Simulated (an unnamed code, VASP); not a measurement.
# BeTe: VASP beside the unnamed code

Aim: how closely do two programs agree when they are given the same cell, functional and k mesh? The cell is generated by rule, not measured, and may not be a known phase. Of the first pair: The structure shown is the start of the unnamed-code relaxation below; VASP solves that cell, so the two are compared at the walk's first step.

Calculated with the unnamed code; plane waves, with VASP 6.6.1 beside it; LDA.

## Step 1: Set-up

It takes space group R3m (No. 160, trigonal). Conventional cell: a = 4.059 Å, b = 4.059 Å, c = 9.706 Å, α = 90.00°, β = 90.00°, γ = 120.00°. Nearest to Be lie 4 Te at 2.43 to 2.48 Å. Nearest to Te lie 4 Be at 2.43 to 2.48 Å. Farther neighbours and most contacts between anions are not listed.

## Step 2: unnamed code: relaxation, LDA

The unnamed code runs on its default PAW (the set named soft_2) files.

The two programs are compared at the cell with which this relaxation starts, whose forces are those of its first step.

Contents of input.yaml:

```yaml
crystal:
  lattice:
    - [4.059, 0.0, 0.0]
    - [-2.0295, 3.515197114, 0.0]
    - [0.0, 0.0, 9.7060576643]
  atoms:
    - { symbol: Be, position: [0.0, 0.0, 0.0] }
    - { symbol: Te, position: [0.0, 0.0, 0.25] }
    - { symbol: Be, position: [0.3333333333, 0.6666666667, 0.3333333333] }
    - { symbol: Te, position: [0.3333333333, 0.6666666667, 0.5833333333] }
    - { symbol: Be, position: [0.6666666667, 0.3333333333, 0.6666666667] }
    - { symbol: Te, position: [0.6666666667, 0.3333333333, 0.9166666667] }
kpoints:
  mp_grid: { grid: [6, 6, 4] }
scf:
  occupations: { method: fixed }
  max_iter: 120
hamiltonian:
  xc: lda
output: {}
relax:
  f_tol: 0.01
  max_steps: 40
  cell: { fix: [a, b, angles] }
```

Command:

```console
> dft run input.yaml --threads 4 --pin off --max-ram 10240MiB --backend cpu --events-out ev --progress --plain --runs-dir out
```

Numbers of over 12 decimals in the logs are rounded to 6 here.

The program printed:

```text
Engine: dft, x86_64-unknown-linux-gnu
Pseudopotentials: kind: paw
Pseudopotential: Be, paw, valence charge 2, recommended cutoff 420 eV (normal), Be.paw
Pseudopotential: Te, paw, valence charge 16, recommended cutoff 420 eV (normal), Te.paw
Functional definition: SPW92
  exchange = slater_x
  correlation = pw_c
Crystal: 6 atoms, lattice volume = 138.488 Å³
Basis set: ecut = 420 eV, 2709 PW (Γ)
Bands: 33, of which v1, the nominal top of the filled ones, is band 27 counted from 1 (26 counted from 0)
Symmetry: 18 space group operations
Space group: R3m (ITA 160), of the structure as read, at distance tolerance 5.2e-5 Å
k-points: 24 of 144 (time reversal used)
Non-local potential: Be, projectors of the file, l = 0: 2, l = 1: 2, l = 2: 1
Non-local potential: Te, projectors of the file, l = 0: 2, l = 1: 2, l = 2: 2, l = 3: 2
PAW form: soft (Blöchl's): semilocal exchange-correlation on the pseudo side does not see the compensation charge
PAW frozen core: Be, regenerated for the run's functional, and the local potential with it (the file was generated under x = pbe(κ = 0.804, μ = 0.219515), c = pbe(β = 0.066725))
PAW frozen core: Te, regenerated for the run's functional, and the local potential with it (the file was generated under x = pbe(κ = 0.804, μ = 0.219515), c = pbe(β = 0.066725))
PAW one-centre angular grid: Be, 110 points (default); XC on 64 Gauss nodes
PAW one-centre angular grid: Te, 590 points (default); XC on 64 Gauss nodes
Initial density: superposition of atomic densities (neutral atoms: chi_scale 0, normalization atom), corrected by the library's trained network
Initial wavefunctions: pseudopotential atomic-orbital guess
Functional: x = slater, c = lda
SCF iter   1: F=—  HF=-20748.305028 eV  |F-HF|=—  |Δ(HF+E_count)|=         —  Δρ=4.86e-3  dr2=2.61e-2  ethr=1.77e-3  ⟨swp⟩=5.8  Hψ=3147  notcnv=0  defer=77
preconditioner: auto → Resta (q_TF=auto, 2.332 Å⁻¹)  ε∞=4.1  [insulator: Δε(μ)=1.940 eV  Ē_g=8.826 eV  n_scr=36 (ndim 8)  ℏωp=15.5 eV  f_vac=0.012  ε∞_Penn≈4.1]
SCF iter   2: F=—  HF=-20748.296145 eV  |F-HF|=—  |Δ(HF+E_count)|=   8.88e-3  Δρ=2.28e-3  dr2=4.56e-3  ethr=4.83e-5  ⟨swp⟩=2.2  Hψ=1217  notcnv=0  defer=92
SCF iter   3: F=—  HF=-20748.294633 eV  |F-HF|=—  |Δ(HF+E_count)|=   1.51e-3  Δρ=2.99e-4  dr2=1.24e-4  ethr=8.44e-6  ⟨swp⟩=3.0  Hψ=1467  notcnv=0  defer=92
SCF iter   4: F=—  HF=-20748.294611 eV  |F-HF|=—  |Δ(HF+E_count)|=   2.14e-5  Δρ=1.16e-4  dr2=1.77e-5  ethr=2.30e-7  ⟨swp⟩=3.0  Hψ=1475  notcnv=0  defer=84
SCF iter   5: F=—  HF=-20748.294612 eV  |F-HF|=—  |Δ(HF+E_count)|=   5.29e-7  Δρ=1.99e-5  dr2=9.11e-7  ethr=3.28e-8  ⟨swp⟩=1.6  Hψ=918  notcnv=0  defer=71
SCF iter   6: F=-20748.294612 eV  HF=-20748.294612 eV  |F-HF|=3.41e-9  |Δ(HF+E_count)|=   8.44e-9  Δρ=3.92e-6  dr2=2.16e-8  ethr=1.85e-10  ⟨swp⟩=5.1  Hψ=2781  notcnv=0
SCF 1 converged in 6 iterations: F = -20748.294612 eV  dr2 = 2.16e-8
  greatest PAW one-centre occupation: 0.999 electrons in one spin orbital (limit 2), on the Te atom at site 5 (counted from 0), in its partial waves of l = 2
relax step   1: F+E_penalty+E_count = -20748.29461189 eV  Δ(F+E_penalty+E_count) = +0.000e0 eV  max|allowed force component| = 1.049e-1 eV/Å  Δτ_max = 0.0000 Å  P = -4.034 GPa  Ω = 138.488 Å³  fix = [a, b, alpha, beta, gamma]  reactions: a -4.879, b -4.879 GPa  (6 SCF iters, dr2 threshold 1.00e-7 eV, accepted)
[...]
relax step   2: F+E_penalty+E_count = -20748.29441491 eV  Δ(F+E_penalty+E_count) = +1.970e-4 eV  max|allowed force component| = 1.625e-1 eV/Å  Δτ_max = 0.0421 Å  P = -1.788 GPa  Ω = 132.487 Å³  energy of the carried Pulay correction = +1.092e-3 eV  fix = [a, b, alpha, beta, gamma]  (5 SCF iters, dr2 threshold 6.00e-7 eV, rejected (line search))
[...]
relax step   3: F+E_penalty+E_count = -20748.32371662 eV  Δ(F+E_penalty+E_count) = -2.910e-2 eV  max|allowed force component| = 5.492e-3 eV/Å  Δτ_max = 0.0177 Å  P = -2.953 GPa  Ω = 135.488 Å³  energy of the carried Pulay correction = +5.390e-4 eV  fix = [a, b, alpha, beta, gamma]  reactions: a -4.393, b -4.393 GPa  (8 SCF iters, accepted)
[...]
relax step   4: F+E_penalty+E_count = -20748.32376904 eV  Δ(F+E_penalty+E_count) = -5.243e-5 eV  max|allowed force component| = 1.232e-4 eV/Å  Δτ_max = 0.0008 Å  P = -2.917 GPa  Ω = 135.392 Å³  energy of the carried Pulay correction = +5.565e-4 eV  fix = [a, b, alpha, beta, gamma]  reactions: a -4.374, b -4.374 GPa  (4 SCF iters, dr2 threshold 1.27e-8 eV, accepted)
[...]
relax step   5: F+E_penalty+E_count = -20748.32324430 eV  Δ(F+E_penalty+E_count) = +5.247e-4 eV  max|allowed force component| = 1.134e-4 eV/Å  Δτ_max = 0.0000 Å  P = -2.919 GPa  Ω = 135.392 Å³  fix = [a, b, alpha, beta, gamma]  reactions: a -4.374, b -4.374 GPa  stress off target by 7.86e-3 GPa on what of the cell is left free  SCF on the basis re-selected at this cell (its energy is not comparable with the rows above)  (4 SCF iters)
basis re-selected at this cell: Δ(F+E_penalty+E_count) = +5.247e-4 eV, ΔP = -0.002 GPa vs the last step (what re-selecting the basis moved, of the pressure what is left beyond the Pulay correction that the steps carried, after the strain that the cell walked since its last selection, with what the two solves' SCF thresholds leave and, on support functions, any second-order correction that the steps lacked; it is no measure of the basis error at this ecutwfc). The dense FFT grid was sized anew with the basis: this SCF ran on 30×30×64 points, the steps before it on 30×30×72, so part of this shift can come from that change (see relax.cell in the input reference). [rest of the remark cut]
SCF converged after 4 iterations
Free energy (F): -20748.323244 eV
Harris-Foulkes:  -20748.323244 eV  (|F-HF|=2.18e-11)
Internal energy: -20748.323244 eV  (E = F + TS)
E sigma→0 (E₀):  -20748.323244 eV
Fermi energy:    7.216410 eV
--- Per-component energies (eV) ---
  E_band       = -821.027545
  E_kinetic    = 602.652597
  E_local      = -4160.928161  (includes V_loc(G=0)·N_el)
  E_nonlocal   = -898.498261
  E_hartree    = 2583.575009
  E_xc         = -428.246929
  E_vxc        = -374.663684  (∫ρ·V_xc dr)
  E_paw        = -13697.972736  (= ΣΔE_a)
  E_vpaw       = -1156.739530  (= ΣTr[D̂ρ^β])
  E_aug_tail   = -0.000589  (compensation charges beyond the density's cutoff)
  E_ewald      = -4751.031020
  E_core_change = 2.126845  (= ΣΔE_core)
  E_smearing   = -0.000000  (= −TS)
  E_closure    = 0.000000  (closes the sum)
  Σ components = -20748.323244   (vs F -20748.323244, Δ=0.00e0)
--- Forces (eV/Å), atoms counted from 1 ---
  atom   1  Be     0.00000000    -0.00000000    -0.00011277
  atom   2  Te     0.00000000     0.00000000     0.00011402
  atom   3  Be     0.00000000    -0.00000000    -0.00011277
  atom   4  Te     0.00000000     0.00000000     0.00011402
  atom   5  Be     0.00000000    -0.00000000    -0.00011277
  atom   6  Te     0.00000000     0.00000000     0.00011402
  max |Σ_I F_I| component: 3.77e-6 eV/Å
--- Stress (GPa, compression-positive) ---
       -4.374287      -0.000000      -0.000000
       -0.000000      -4.374287      -0.000000
       -0.000000      -0.000000      -0.007860
  P = ⅓ Tr σ = -2.9188 GPa (-29.188 kbar)
--- Relaxed structure (4 steps of the walk, 3 accepted, 1 SCFs on fresh bases) ---
  F+E_penalty+E_count = -20748.32324430 eV   max|allowed force component| = 1.134e-4 eV/Å   (the final SCF, on the basis selected at the relaxed cell)
  cell:  # Å, volume = 135.3919 Å³
    - [4.059000, 0, 0]
    - [-2.029500, 3.515197, 0]
    - [0, 0, 9.489079]
  atoms:
    - { symbol: Be, position: [-3.3572333483589834e-19, 0, -0.00189688] }
    - { symbol: Te, position: [3.3572333483589834e-19, 0, 0.251897] }
    - { symbol: Be, position: [0.333333, 0.666667, 0.331436] }
    - { symbol: Te, position: [0.333333, 0.666667, 0.585230] }
    - { symbol: Be, position: [0.666667, 0.333333, 0.664770] }
    - { symbol: Te, position: [0.666667, 0.333333, 0.918564] }
```

It took 5.1 s on 4 threads of Intel Xeon 6975P-C (Granite Rapids), shared host; peak memory 0.49 GiB.

## Step 3: VASP: single point, LDA, start cell, pair 1

The same cell, functional (in two slightly different forms) and mesh now go to VASP, with its own data sets.

Lines of VASP's logs that name or quote its potential files are left out.

Contents of INCAR:

```
SYSTEM = BeTe
ALGO = Normal ; EDIFF = 1E-6
ENCUT = 520 ; ISIF = 2
ISMEAR = 0 ; LASPH = .True.
LCHARG = .False. ; LREAL = .False.
LWAVE = .False. ; NBANDS = 21
NELM = 80 ; PREC = Accurate
SIGMA = 0.01
```

Contents of POSCAR:

```
BeTe
1.0
    4.0590000000      0.0000000000      0.0000000000
   -2.0295000000      3.5151971140      0.0000000000
    0.0000000000      0.0000000000      9.7060576643
Be Te
3 3
Direct
    0.0000000000      0.0000000000      0.0000000000
    0.3333333333      0.6666666667      0.3333333333
    0.6666666667      0.3333333333      0.6666666667
    0.0000000000      0.0000000000      0.2500000000
    0.3333333333      0.6666666667      0.5833333333
    0.6666666667      0.3333333333      0.9166666667
```

Contents of KPOINTS:

```
k-points
0
Gamma
  6 6 4
  0 0 0
```

The projector-augmented-wave data sets are Be and Te (LDA family, release 64).

Command:

```console
> mpirun -np 1 vasp_std > vasp.out
```

The program printed:

```text
[banner, memory and clock lines left out]
POSCAR found type information on POSCAR BeTe
 POSCAR found :  2 types and       6 ions
 LDA part: xc-table for (Slater(with rela. corr.)+CA(PZ))
 , standard interpolation
 POSCAR, INCAR and KPOINTS ok, starting setup
 FFT: planning ... GRIDC
 FFT: planning ... GRID_SOFT
 FFT: planning ... GRID
 WAVECAR not read
 entering main loop
N       E                     dE             d eps       ncg     rms          rms(c)
DAV:   1     0.788966527162E+02    0.78897E+02   -0.90331E+03  1008   0.930E+02
DAV:   2    -0.197084678132E+02   -0.98605E+02   -0.93874E+02  1302   0.138E+02
DAV:   3    -0.263672392311E+02   -0.66588E+01   -0.66243E+01  1266   0.375E+01
DAV:   4    -0.264953207331E+02   -0.12808E+00   -0.12802E+00  1501   0.577E+00
DAV:   5    -0.264971151876E+02   -0.17945E-02   -0.17944E-02  1346   0.606E-01    0.695E+00
DAV:   6    -0.261584542690E+02    0.33866E+00   -0.23846E-01  1190   0.189E+00    0.413E+00
DAV:   7    -0.260368171376E+02    0.12164E+00   -0.30354E-01  1250   0.219E+00    0.430E-01
DAV:   8    -0.260342189994E+02    0.25981E-02   -0.14573E-02  1207   0.605E-01    0.171E-01
DAV:   9    -0.260343121340E+02   -0.93135E-04   -0.78662E-04  1311   0.137E-01    0.554E-02
DAV:  10    -0.260343401195E+02   -0.27985E-04   -0.29366E-05  1418   0.264E-02    0.212E-02
DAV:  11    -0.260343475385E+02   -0.74190E-05   -0.42721E-06  1218   0.108E-02    0.357E-03
DAV:  12    -0.260343474965E+02    0.41935E-07   -0.50463E-07   783   0.323E-03
   1 F= -.26034347E+02 E0= -.26034347E+02  d E =-.801001E-16
```

(Continued in part 2 of 2.)

[Lines on the potential files, build, host, timing and source positions are cut from VASP's logs without a mark.]

[Logs are printed without paths, hosts, clocks, repeated set-up lines and the standing remarks that a program may print on its own settings, such as how far it seeks lower states.]

[Hosts, paths, dates, database ids (printed as entryN), source tags and the programs' standing remarks are cut or masked in the printed files.]

[VASP runs that did not converge can be left out without a line of their own.]
